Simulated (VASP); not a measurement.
# Sr2SeS (P4/mmm) in VASP: G0W0 quasiparticle levels with PBE

Aim: the G0W0 quasiparticle levels of Sr2SeS with PBE.

All numbers are computed with VASP 6.6.1; they aren't measurements. Logs are shortened: lines on timing, memory, paths and dates and some standing lists are left out, and cuts for length are marked.

**1. The cell of the first run**

The structure is tetragonal, space group P4/mmm (No. 123). The conventional cell has a = 4.358 Å, b = 4.358 Å, c = 6.163 Å, α = 90.00°, β = 90.00°, γ = 90.00°. Within 4.1 Å of S (site symmetry 4/mmm) lie 6 Sr at 3.08 Å. Sr (site symmetry 4/mmm) has 4 Se at 3.08 Å and 2 S at 3.08 Å within 4.1 Å. Within 4.1 Å of Sr (site symmetry 4/mmm) lie 4 S at 3.08 Å and 2 Se at 3.08 Å. Within 4.1 Å of Se (site symmetry 4/mmm) lie 6 Sr at 3.08 Å.

**2. G0W0 quasiparticle levels, PBE**

Contents of POSCAR:

```
Sr2SeS
1.0
    4.3575750447      0.0000000000      0.0000000000
    0.0000000000      4.3575750447      0.0000000000
    0.0000000000      0.0000000000      6.1629381440
S Sr Se
1 2 1
Direct
    0.0000000000      0.0000000000      0.0000000000
    0.0000000000      0.0000000000      0.5000000000
    0.5000000000      0.5000000000      0.0000000000
    0.5000000000      0.5000000000      0.5000000000
```

Contents of INCAR.step1:

```
PREC     = Accurate       # precision mode
ENCUT    = 500            # plane-wave cutoff, eV
EDIFF    = 1E-8           # SCF threshold, eV
ISMEAR   = 0              # smearing method
SIGMA    = 0.01           # smearing width, eV
LREAL    = F              # projectors in reciprocal space
LASPH    = T              # aspherical terms in the spheres
NELM     = 80             # most SCF steps
ALGO     = Normal         # electronic algorithm
LWAVE    = T              # write WAVECAR
LCHARG   = F              # write CHGCAR
GGA      = PE             # functional
```

Contents of INCAR.step2:

```
PREC     = Accurate       # precision mode
ENCUT    = 500            # plane-wave cutoff, eV
EDIFF    = 1E-8           # SCF threshold, eV
ISMEAR   = 0              # smearing method
SIGMA    = 0.01           # smearing width, eV
LREAL    = F              # projectors in reciprocal space
LASPH    = T              # aspherical terms in the spheres
NELM     = 1              # most SCF steps
ALGO     = Exact          # electronic algorithm
LWAVE    = T              # write WAVECAR
LCHARG   = F              # write CHGCAR
GGA      = PE             # functional
NBANDS   = 365            # bands
LOPTICS  = T              # frequency-dependent dielectric function
ISTART   = 1
```

Contents of INCAR.step3:

```
PREC     = Accurate       # precision mode
ENCUT    = 500            # plane-wave cutoff, eV
EDIFF    = 1E-8           # SCF threshold, eV
ISMEAR   = 0              # smearing method
SIGMA    = 0.01           # smearing width, eV
LREAL    = F              # projectors in reciprocal space
LASPH    = T              # aspherical terms in the spheres
ALGO     = EVGW0          # electronic algorithm
LWAVE    = F              # write WAVECAR
LCHARG   = F              # write CHGCAR
GGA      = PE             # functional
NELMGW   = 1            
NBANDS   = 365            # bands
ENCUTGW  = 120.0          # cutoff of the response function
NOMEGA   = 48             # frequency points
PRECFOCK = Fast         
ISTART   = 1            
NBANDSGW = 24
```

Contents of KPOINTS:

```
regular mesh
0
Gamma
  4 4 2
```

Potentials or basis: VASP PAW PBE potentials, release 64 (S_GW, Sr_sv_GW, Se_GW).

Command:

```sh
> cat potpaw_PBE.64/S_GW/POTCAR potpaw_PBE.64/Sr_sv_GW/POTCAR potpaw_PBE.64/Se_GW/POTCAR > POTCAR
> cp INCAR.step1 INCAR
> mpirun -np 1 vasp_std > vasp.out
> cp INCAR.step2 INCAR
> mpirun -np 1 vasp_std > vasp.out
> cp INCAR.step3 INCAR
> mpirun -np 1 vasp_std > vasp.out
```

OUTCAR:

```text
PREC = Accurate
   ENCUT = 500
   EDIFF = 1E-8
   ISMEAR = 0
   LREAL = F
   LASPH = T
   GGA = PE
   NELMGW = 1
   ENCUTGW = 120.0
   PRECFOCK = Fast
   ISTART = 1

 ion  position               nearest neighbor table
   1  0.000  0.000  0.000-
   2  0.000  0.000  0.500-   4 3.08   4 3.08   4 3.08   4 3.08
   3  0.500  0.500  0.000-   4 3.08   4 3.08
   4  0.500  0.500  0.500-   2 3.08   2 3.08   2 3.08   2 3.08   3 3.08   3 3.08

  LATTYP: Found a simple tetragonal cell.
 ALAT       =     4.3575750447
 C/A-ratio  =     1.4143045342

  Lattice vectors:

 A1 = (   4.3575750447,   0.0000000000,   0.0000000000)
 A2 = (   0.0000000000,   4.3575750447,   0.0000000000)
 A3 = (   0.0000000000,   0.0000000000,   6.1629381440)

Analysis of symmetry for initial positions (statically):
=====================================================================
 Subroutine PRICEL returns:
 Original cell was already a primitive cell.

 Routine SETGRP: Setting up the symmetry group for a
 simple tetragonal supercell.

 Subroutine GETGRP returns: Found 16 space group operations
 (whereof 16 operations were pure point group operations)
 out of a pool of 16 trial point group operations.

The static configuration has the point symmetry D_4h.

Analysis of symmetry for dynamics (positions and initial velocities):
=====================================================================
 Subroutine PRICEL returns:
 Original cell was already a primitive cell.

 Routine SETGRP: Setting up the symmetry group for a
 simple tetragonal supercell.

 Subroutine GETGRP returns: Found 16 space group operations
 (whereof 16 operations were pure point group operations)
 out of a pool of 16 trial point group operations.

The dynamic configuration has the point symmetry D_4h.

 Subroutine INISYM returns: Found 16 space group operations
 (whereof 16 operations are pure point group operations),
 and found     1 'primitive' translations

----------------------------------------------------------------------------------------

                                     Primitive cell

  volume of cell :     117.0247

  direct lattice vectors                    reciprocal lattice vectors
     4.357575045  0.000000000  0.000000000     0.229485434  0.000000000  0.000000000
     0.000000000  4.357575045  0.000000000     0.000000000  0.229485434  0.000000000
     0.000000000  0.000000000  6.162938144     0.000000000  0.000000000  0.162260269

  length of vectors
[... 48 lines left out ...]
  0.500000  0.500000  0.000000      1.000000
  0.000000  0.000000  0.500000      1.000000
  0.250000  0.000000  0.500000      4.000000
  0.500000  0.000000  0.500000      2.000000
  0.250000  0.250000  0.500000      4.000000
  0.500000  0.250000  0.500000      4.000000
  0.500000  0.500000  0.500000      1.000000
   k-points           NKPTS =     12   k-points in BZ     NKDIM =     32   number of bands    NBANDS=    365
   number of dos      NEDOS =    301   number of ions     NIONS =      4
   total plane-waves  NPLWV =  49152
   dimension x,y,z NGX =    32 NGY =   32 NGZ =   48
   dimension x,y,z NGXF=    64 NGYF=   64 NGZF=   96
   ions per type =               1   2   1
   NGX,Y,Z   is equivalent  to a cutoff of  12.21, 12.21, 12.95 a.u.
   NGXF,Y,Z  is equivalent  to a cutoff of  24.42, 24.42, 25.90 a.u.
 SYSTEM =  unknown system
   PREC   = accura    normal or accurate (medium, high low for compatibility)
   ISTART =      1    job   : 0-new  1-cont  2-samecut
   ICHARG =      0    charge: 1-file 2-atom 10-const
   ISPIN  =      1    spin polarized calculation?
   LNONCOLLINEAR =      F non collinear calculations
   LSORBIT =      F    spin-orbit coupling
   LASPH  =      T    aspherical Exc in radial PAW
   ENCUT  =  500.0 eV  36.75 Ry    6.06 a.u.   7.94  7.94 11.24*2*pi/ulx,y,z
   NELM   =     60;   NELMIN=  2; NELMDL=  0     # of ELM steps
   EDIFF  = 0.1E-07   stopping-criterion for ELM
   LREAL  =      F    real-space projection
   EDIFFG = 0.1E-06   stopping-criterion for IOM
   NSW    =      0    number of steps for IOM
   IBRION =     -1    ionic relax: 0-MD 1-quasi-New 2-CG
   NFREE  =      0    steps in history (QN), initial steepest desc. (CG)
   ISIF   =      0    stress and relaxation
   ISYM   =      3    0-nonsym 1-usesym 2-fastsym
   POTIM  = 0.5000    time-step for ionic-motion
   TEBEG  =    0.0;   TEEND  =   0.0 temperature during run
   PSTRESS=    0.0 pullay stress
   NELECT =      32.0000    total number of electrons
   NUPDOWN=      -1.0000    fix difference up-down
   EMIN   =  10.00;   EMAX   =-10.00  energy-range for DOS
   EFERMI =   0.00;   METHOD = LEGACY
   ISMEAR =     0;   SIGMA  =   0.01  broadening in eV -4-tet -1-fermi 0-gaus
   EFERMI_NEDOS =   21; number of points for ismear=-14 and -15
   IALGO  =     38    algorithm
   IMIX   =      4    mixing-type and parameters
     AMIX     =   0.40;   BMIX     =  1.00
     AMIX_MAG =   1.60;   BMIX_MAG =  1.00
  volume/ion in A,a.u.               =      29.26       197.43
  Fermi-wavevector in a.u.,A,eV,Ry     =   1.062590  2.008004 15.362298  1.129097
  Thomas-Fermi vector in A             =   2.198046
   LORBIT       =      0    0 simple, 1 ext, 2 COOP (PROOUT), +10 PAW based schemes
   GGA     = PE    functional components
   LHFCALC =     T    Hartree Fock is set to
   PRECFOCK=fast      Normal, Fast or Accurate (Low or Medium for compatibility)
   ENCUT4O =  -1.0   cutoff for four orbital integrals eV
   NKREDX  =     1    reduce k-point grid by
   NKREDY  =     1    reduce k-point grid by
   NKREDZ  =     1    reduce k-point grid by
   AEXX    =    1.0000 exact exchange contribution
   HFSCREEN=    0.0000 screening length (either q_TF or 0.3 A-1)
   HFSCREENC=   0.0000 screening length for correlation (either q_TF or 0.3 A-1)
   ENCUTFOCK=  -1.0 apply spherical cutoff to Coloumb kernel
   IVDW    =     0    specifies the selected vdW correction
   LEPSILON=     F    determine dielectric tensor
   LRPA    =     F    only Hartree local field effects (RPA)
   LRPAFORCE           =     F    calculate RPA forces
   ENCUTGW             = 120.0    cutoff for response function in eV
   ENCUTGWSOFT         =  96.0    soft cutoff for Coulomb kernel in GW response function in eV
   ENCUTLF             =  -1.0    cutoff for local field effects
   NELMGW              =     1    number of iterations in solving QP/BSE equation
   NELMHF              =     1    number of iterations in the inner HF iteration
   NKREDLFX            =     1    NKREDLFY  =   1   NKREDLFZ  =   1
 non-spin polarized calculation
 Gauss-broadening in eV      SIGMA  =   0.01
  energy-cutoff  :      500.00
  volume of cell :      117.02
 maximum number of plane-waves:      3048
 NGX is ok and might be reduce to    32
  NGX = 18; NGY = 18; NGZ = 28
   NGX = 15   NGY = 15   NGZ = 23
 maximum number of plane-waves:       380
 NGX is ok and might be reduce to    18

 QP shifts <psi_nk| G(iteration)W_0 |psi_nk>: iteration 1
 for sc-GW calculations column KS-energies equals QP-energies in previous step
 and V_xc(KS)=  KS-energies - (<T + V_ion + V_H > + <T+V_H+V_ion>^1  + <V_x>^1)

 k-point   1 :       0.0000    0.0000    0.0000
  band No.  KS-energies  QP-energies   sigma(KS)   V_xc(KS)     V^pw_x(r,r')   Z            occupation Imag(sigma)

      1     -31.1757     -32.2897     -19.3093     -17.4666     -28.9651       0.6045       2.0000       1.0378
      2     -31.1473     -32.2425     -19.2821     -17.4811     -28.9764       0.6081       2.0000       1.0556
      3     -13.3301     -15.2478     -18.9261     -16.3273     -22.9052       0.7379       2.0000       0.3434
      4     -13.2066     -15.0993     -19.0522     -16.5074     -23.0104       0.7437       2.0000       0.3213
      5     -13.2066     -15.0993     -19.0522     -16.5074     -23.0104       0.7437       2.0000       0.3213
      6     -13.1275     -15.0401     -19.1594     -16.6148     -23.0777       0.7517       2.0000       0.3027
[... 324 lines left out ...]
     23       9.3115      10.3817     -10.2503     -11.6271      -5.8377       0.7773       0.0000      -0.2073
     24       9.3660      10.4574     -10.3816     -11.7855      -5.9587       0.7774       0.0000      -0.2063
```

OUTCAR.step1:

```text
PREC = Accurate
   ENCUT = 500
   EDIFF = 1E-8
   ISMEAR = 0
   LREAL = F
[... 490 lines left out ...]
      0.00000      0.00000      0.00000         0.000000      0.000000      0.000000
      0.00000      0.00000      3.08147         0.000000      0.000000      0.000000
      2.17879      2.17879      0.00000         0.000000      0.000000      0.000000
      2.17879      2.17879      3.08147         0.000000      0.000000      0.000000
 -----------------------------------------------------------------------------------
    total drift:                                0.000000     -0.000000     -0.000000

  FREE ENERGIE OF THE ION-ELECTRON SYSTEM (eV)
  ---------------------------------------------------
  free  energy   TOTEN  =       -28.6851190762 eV

  energy  without entropy=      -28.6851190762  energy(sigma->0) =      -28.68511908
```

It took 34 min on 1 thread of Intel Xeon Platinum 8488C (Sapphire Rapids), shared host; peak memory 2.7 GiB.

Results:

```yaml
Band_gap_on_the_k_mesh_mean-field_level: 2.33 eV, direct
Quasiparticle_gap: 3.70 eV
Least_direct_quasiparticle_gap: 3.70 eV
```

Caveat: the k points lie up to 0.51 Å⁻¹ apart; bands, screening cutoff and mesh are small and nothing is extrapolated, so the quasiparticle values aren't converged. A k mesh can miss the band edges.
